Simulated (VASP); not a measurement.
# LaGa2 (Fm-3m) in VASP: single point with PBE

Aim: the single point of LaGa2 with PBE.

Program: VASP 6.6.1. These are calculated values, not measurements. Logs are shortened: lines on timing, memory, paths and dates and some standing lists are left out, and cuts for length are marked.

**1. The cell of the first run**

It takes space group Fm-3m (No. 225, cubic). The conventional cell has a = 7.057 Å, b = 7.057 Å, c = 7.057 Å, α = 90.00°, β = 90.00°, γ = 90.00°. La (site symmetry m-3m) has 8 Ga at 3.06 Å within 4.0 Å. Ga (site symmetry -43m) has 4 La at 3.06 Å and 6 Ga at 3.53 Å within 4.0 Å.

**2. Single point, PBE, collinear spin**

File INCAR:

```
SYSTEM = LaGa2
PREC = Accurate
ENCUT = 520
EDIFF = 1E-6
ISMEAR = 0
SIGMA = 0.1
LREAL = .False.
LASPH = .True.
NELM = 150
ALGO = Normal
ISIF = 2
LWAVE = .False.
LCHARG = .False.
ISPIN = 2
MAGMOM = 0.2 0.2 0.2
LORBIT = 11
LMAXMIX = 6
GGA = PE
NBANDS = 30
```

File KPOINTS:

```
Automatic mesh
0
Gamma
  12 12 12
  0 0 0
```

File POSCAR:

```
LaGa2
1.0
    0.0000000000      3.5286443851      3.5286443851
    3.5286443851      0.0000000000      3.5286443851
    3.5286443851      3.5286443851      0.0000000000
La Ga
1 2
Direct
    0.0000000000      0.0000000000      0.0000000000
    0.2500000000      0.2500000000      0.2500000000
    0.7500000000      0.7500000000      0.7500000000
```

Potentials or basis: VASP PAW PBE potentials, release 64 (La, Ga_d).

Started as:

```bash
cat potpaw_PBE.64/La/POTCAR potpaw_PBE.64/Ga_d/POTCAR > POTCAR
mpirun -np 1 vasp_std > vasp.out
```

OUTCAR:

```text
SYSTEM = LaGa2
   PREC = Accurate
   ENCUT = 520
   EDIFF = 1E-6
   ISMEAR = 0
   LREAL = .False.
   LASPH = .True.
   NELM = 150
   ISIF = 2
   ISPIN = 2
   LORBIT = 11
   GGA = PE

 ion  position               nearest neighbor table
   1  0.000  0.000  0.000-   3 3.06   3 3.06   3 3.06   2 3.06   3 3.06   2 3.06   2 3.06   2 3.06

   2  0.250  0.250  0.250-   1 3.06   1 3.06   1 3.06   1 3.06
   3  0.750  0.750  0.750-   1 3.06   1 3.06   1 3.06   1 3.06

  LATTYP: Found a face centered cubic cell.
 ALAT       =     7.0572887702

  Lattice vectors:

 A1 = (   0.0000000000,   3.5286443851,   3.5286443851)
 A2 = (   3.5286443851,   0.0000000000,   3.5286443851)
 A3 = (   3.5286443851,   3.5286443851,   0.0000000000)

Analysis of symmetry for initial positions (statically):
=====================================================================
 Subroutine PRICEL returns:
 Original cell was already a primitive cell.

 Routine SETGRP: Setting up the symmetry group for a
 face centered cubic supercell.

 Subroutine GETGRP returns: Found 48 space group operations
 (whereof 48 operations were pure point group operations)
 out of a pool of 48 trial point group operations.

The static configuration has the point symmetry O_h .

Analysis of symmetry for dynamics (positions and initial velocities):
=====================================================================
 Subroutine PRICEL returns:
 Original cell was already a primitive cell.

 Routine SETGRP: Setting up the symmetry group for a
 face centered cubic supercell.

 Subroutine GETGRP returns: Found 48 space group operations
 (whereof 48 operations were pure point group operations)
 out of a pool of 48 trial point group operations.

The dynamic configuration has the point symmetry O_h .

Analysis of structural, dynamic, and magnetic symmetry:
=====================================================================
 Subroutine PRICEL returns:
 Original cell was already a primitive cell.

 Routine SETGRP: Setting up the symmetry group for a
 face centered cubic supercell.

 Subroutine GETGRP returns: Found 48 space group operations
 (whereof 48 operations were pure point group operations)
 out of a pool of 48 trial point group operations.

The overall configuration has the point symmetry O_h .

 Subroutine INISYM returns: Found 48 space group operations
 (whereof 48 operations are pure point group operations),
 and found     1 'primitive' translations

----------------------------------------------------------------------------------------

                                     Primitive cell

  volume of cell :      87.8726

  direct lattice vectors                    reciprocal lattice vectors
     0.000000000  3.528644385  3.528644385    -0.141697475  0.141697475  0.141697475
     3.528644385  0.000000000  3.528644385     0.141697475 -0.141697475  0.141697475
     3.528644385  3.528644385  0.000000000     0.141697475  0.141697475 -0.141697475

  length of vectors
     4.990256746  4.990256746  4.990256746     0.245427226  0.245427226  0.245427226

  position of ions in fractional coordinates (direct lattice)
     0.000000000  0.000000000  0.000000000
     0.250000000  0.250000000  0.250000000
     0.750000000  0.750000000  0.750000000

  ion indices of the primitive-cell ions
   primitive index   ion index
                 1           1
                 2           2
                 3           3

----------------------------------------------------------------------------------------

 KPOINTS: Automatic mesh

Automatic generation of k-mesh.
 Grid dimensions read from file:
 generate k-points for:   12   12   12

 Generating k-lattice:

  Cartesian coordinates                     Fractional coordinates (reciprocal lattice)
    -0.011808123  0.011808123  0.011808123     0.083333333  0.000000000  0.000000000
     0.011808123 -0.011808123  0.011808123     0.000000000  0.083333333  0.000000000
     0.011808123  0.011808123 -0.011808123     0.000000000  0.000000000  0.083333333

  Length of vectors
     0.020452269  0.020452269  0.020452269

  Shift w.r.t. Gamma in fractional coordinates (k-lattice)
     0.000000000  0.000000000  0.000000000

 Subroutine IBZKPT returns following result:
 ===========================================

 Found     72 irreducible k-points:

 Following reciprocal coordinates:
            Coordinates               Weight
  0.000000  0.000000  0.000000      1.000000
  0.083333  0.000000  0.000000      8.000000
  0.166667  0.000000  0.000000      8.000000
  0.250000  0.000000  0.000000      8.000000
  0.333333  0.000000  0.000000      8.000000
  0.416667  0.000000  0.000000      8.000000
[... 16 lines left out ...]
  0.500000  0.166667  0.000000     24.000000
 -0.416667  0.166667  0.000000     24.000000
 [... further k-points ...]
   k-points           NKPTS =     72   k-points in BZ     NKDIM =     72   number of bands    NBANDS=     30
   number of dos      NEDOS =    301   number of ions     NIONS =      3
   total plane-waves  NPLWV =  64000
   dimension x,y,z NGX =    40 NGY =   40 NGZ =   40
   dimension x,y,z NGXF=    80 NGYF=   80 NGZF=   80
   ions per type =               1   2
   NGX,Y,Z   is equivalent  to a cutoff of  13.33, 13.33, 13.33 a.u.
   NGXF,Y,Z  is equivalent  to a cutoff of  26.65, 26.65, 26.65 a.u.
 SYSTEM =  LaGa2
   PREC   = accura    normal or accurate (medium, high low for compatibility)
   ISTART =      0    job   : 0-new  1-cont  2-samecut
   ICHARG =      2    charge: 1-file 2-atom 10-const
   ISPIN  =      2    spin polarized calculation?
   LNONCOLLINEAR =      F non collinear calculations
   LSORBIT =      F    spin-orbit coupling
   LASPH  =      T    aspherical Exc in radial PAW
   ENCUT  =  520.0 eV  38.22 Ry    6.18 a.u.   9.28  9.28  9.28*2*pi/ulx,y,z
   NELM   =    150;   NELMIN=  2; NELMDL= -5     # of ELM steps
   EDIFF  = 0.1E-05   stopping-criterion for ELM
   LREAL  =      F    real-space projection
   EDIFFG = 0.1E-04   stopping-criterion for IOM
   NSW    =      0    number of steps for IOM
   IBRION =     -1    ionic relax: 0-MD 1-quasi-New 2-CG
   NFREE  =      0    steps in history (QN), initial steepest desc. (CG)
   ISIF   =      2    stress and relaxation
   ISYM   =      2    0-nonsym 1-usesym 2-fastsym
   POTIM  = 0.5000    time-step for ionic-motion
   TEBEG  =    0.0;   TEEND  =   0.0 temperature during run
   PSTRESS=    0.0 pullay stress
   NELECT =      37.0000    total number of electrons
   NUPDOWN=      -1.0000    fix difference up-down
   EMIN   =  10.00;   EMAX   =-10.00  energy-range for DOS
   EFERMI =   0.00;   METHOD = LEGACY
   ISMEAR =     0;   SIGMA  =   0.10  broadening in eV -4-tet -1-fermi 0-gaus
   EFERMI_NEDOS =   21; number of points for ismear=-14 and -15
   IALGO  =     38    algorithm
   IMIX   =      4    mixing-type and parameters
     AMIX     =   0.40;   BMIX     =  1.00
     AMIX_MAG =   1.60;   BMIX_MAG =  1.00
  volume/ion in A,a.u.               =      29.29       197.66
  Fermi-wavevector in a.u.,A,eV,Ry     =   1.227037  2.318763 20.485187  1.505619
  Thomas-Fermi vector in A             =   2.362015
   LORBIT       =     11    0 simple, 1 ext, 2 COOP (PROOUT), +10 PAW based schemes
   GGA     = PE    functional components
   LHFCALC =     F    Hartree Fock is set to
   AEXX    =    0.0000 exact exchange contribution
   IVDW    =     0    specifies the selected vdW correction
   LEPSILON=     F    determine dielectric tensor
   LRPA    =     F    only Hartree local field effects (RPA)
 spin polarized calculation
 Gauss-broadening in eV      SIGMA  =   0.10
  energy-cutoff  :      520.00
  volume of cell :       87.87
 maximum number of plane-waves:      2421
 NGX is ok and might be reduce to    40
   NGX = 19   NGY = 19   NGZ = 19

 number of electron      37.0000020 magnetization      -0.0181854

 number of electron      37.0000020 magnetization       0.0003325

 Free energy of the ion-electron system (eV)
  ---------------------------------------------------
  ext. energy  EPLUGINS =         0.00000000
  ---------------------------------------------------
  free energy    TOTEN  =       -10.96949207 eV

  energy without entropy =      -10.95797121  energy(sigma->0) =      -10.96373164

 E-fermi :   4.7293     XC(G=0):  -9.4036

 val. band max:        4.7292773674   @ k =   0.5000   0.5000   0.0000
 cond. band min:       4.7469795140   @ k =   0.2500   0.1667   0.0000
 fundamental gap:      0.0177021466
 Fermi energy:         4.7293414213

 spin component 1

 k-point     1 :       0.0000    0.0000    0.0000
  band No.  band energies     occupation
      1     -27.7983      1.00000
      2     -11.6553      1.00000
      3     -11.6553      1.00000
      4     -11.6553      1.00000
      5      -9.8923      1.00000
      6      -9.8923      1.00000
[... 22 lines left out ...]
     29       9.5586      0.00000
     30       9.5586      0.00000

 k-point     2 :       0.0833    0.0000    0.0000
  band No.  band energies     occupation
      1     -27.7979      1.00000
      2     -11.6615      1.00000
      3     -11.6554      1.00000
      4     -11.6554      1.00000
      5      -9.8905      1.00000
      6      -9.8905      1.00000
[... 22 lines left out ...]
     29       9.3358      0.00000
     30       9.6889      0.00000

 k-point     3 :       0.1667    0.0000    0.0000
  band No.  band energies     occupation
      1     -27.7966      1.00000
      2     -11.6784      1.00000
      3     -11.6556      1.00000
      4     -11.6556      1.00000
      5      -9.8854      1.00000
      6      -9.8854      1.00000
[... 682 lines left out ...]
     29       8.0097      0.00000
     30       8.2903      0.00000

 k-point    24 :      -0.4167    0.1667    0.0000
  band No.  band energies     occupation
      1     -27.7908      1.00000
      2     -11.7360      1.00000
      3     -11.6753      1.00000
      4     -11.6572      1.00000
      5      -9.8632      1.00000
      6      -9.8587      1.00000
[... 22 lines left out ...]
     29       8.0829      0.00000
     30       8.3749      0.00000

 [... further k-points ...]

 spin component 2

 k-point     1 :       0.0000    0.0000    0.0000
  band No.  band energies     occupation
      1     -27.7989      1.00000
      2     -11.6552      1.00000
      3     -11.6552      1.00000
      4     -11.6552      1.00000
      5      -9.8922      1.00000
      6      -9.8922      1.00000
[... 22 lines left out ...]
     29       9.5582      0.00000
     30       9.5582      0.00000

 k-point     2 :       0.0833    0.0000    0.0000
  band No.  band energies     occupation
      1     -27.7984      1.00000
      2     -11.6614      1.00000
      3     -11.6553      1.00000
      4     -11.6553      1.00000
      5      -9.8904      1.00000
      6      -9.8904      1.00000
[... 22 lines left out ...]
     29       9.3355      0.00000
     30       9.6885      0.00000

 k-point     3 :       0.1667    0.0000    0.0000
  band No.  band energies     occupation
      1     -27.7972      1.00000
      2     -11.6783      1.00000
      3     -11.6554      1.00000
      4     -11.6554      1.00000
      5      -9.8852      1.00000
      6      -9.8852      1.00000
[... 682 lines left out ...]
     29       8.0092      0.00000
     30       8.2896      0.00000

 k-point    24 :      -0.4167    0.1667    0.0000
  band No.  band energies     occupation
      1     -27.7914      1.00000
      2     -11.7359      1.00000
      3     -11.6752      1.00000
      4     -11.6571      1.00000
      5      -9.8631      1.00000
      6      -9.8585      1.00000
[... 22 lines left out ...]
     29       8.0826      0.00000
     30       8.3747      0.00000

 [... further k-points ...]

------------------------ aborting loop because EDIFF is reached ----------------------------------------

  FORCE on cell =-STRESS in cart. coord.  units (eV):
  Direction    XX          YY          ZZ          XY          YZ          ZX
  --------------------------------------------------------------------------------------
  -------------------------------------------------------------------------------------
  Total       -0.0253792     -0.0253792     -0.0253792      0.0000000      0.0000000      0.0000000
  in kB       -0.4627377     -0.4627377     -0.4627377      0.0000000      0.0000000      0.0000000
  external PRESSURE =      -0.4627377 kB  Pullay stress =       0.0000000 kB

 VOLUME and BASIS-vectors are now :
 -----------------------------------------------------------------------------
  energy-cutoff  :      520.00
  volume of cell :       87.87
      direct lattice vectors                 reciprocal lattice vectors
     0.000000000  3.528644385  3.528644385    -0.141697475  0.141697475  0.141697475
     3.528644385  0.000000000  3.528644385     0.141697475 -0.141697475  0.141697475
     3.528644385  3.528644385  0.000000000     0.141697475  0.141697475 -0.141697475

 POSITION                                       TOTAL-FORCE (eV/Angst)
 -----------------------------------------------------------------------------------
      0.00000      0.00000      0.00000        -0.000000     -0.000000     -0.000000
      1.76432      1.76432      1.76432         0.000000      0.000000     -0.000000
      5.29297      5.29297      5.29297        -0.000000     -0.000000      0.000000
 -----------------------------------------------------------------------------------
    total drift:                               -0.000000     -0.000000      0.000000

  FREE ENERGIE OF THE ION-ELECTRON SYSTEM (eV)
  ---------------------------------------------------
  free  energy   TOTEN  =       -10.9694920734 eV

  energy  without entropy=      -10.9579712138  energy(sigma->0) =      -10.96373164

 total charge

# of ion       s       p       d       f       tot
--------------------------------------------------
    1        2.028   5.605   0.872   0.113   8.618
    2        1.047   0.586   9.921   0.000  11.554
    3        1.047   0.586   9.921   0.000  11.554
--------------------------------------------------
tot          4.122   6.777  20.714   0.113  31.727

 magnetization (x)

# of ion       s       p       d       f       tot
--------------------------------------------------
    1       -0.000   0.000   0.000  -0.000  -0.000
    2       -0.000  -0.000   0.000   0.000  -0.000
    3       -0.000  -0.000   0.000   0.000  -0.000
--------------------------------------------------
tot         -0.000  -0.000   0.000  -0.000  -0.000
```

Wall time 5.2 min (1 thread of Intel Xeon Platinum 8488C (Sapphire Rapids), shared host); peak memory 0.51 GiB.

Results:

```yaml
Free_energy: -10.9695 eV
Pressure: 0.0 GPa
Net_moment: 0.00 μB per cell
Valence_electrons_inside_the_program's_atomic_spheres: La 8.62; Ga 11.55
```

Caveat: spin-orbit coupling is left out, which moves the levels of the heavy elements.
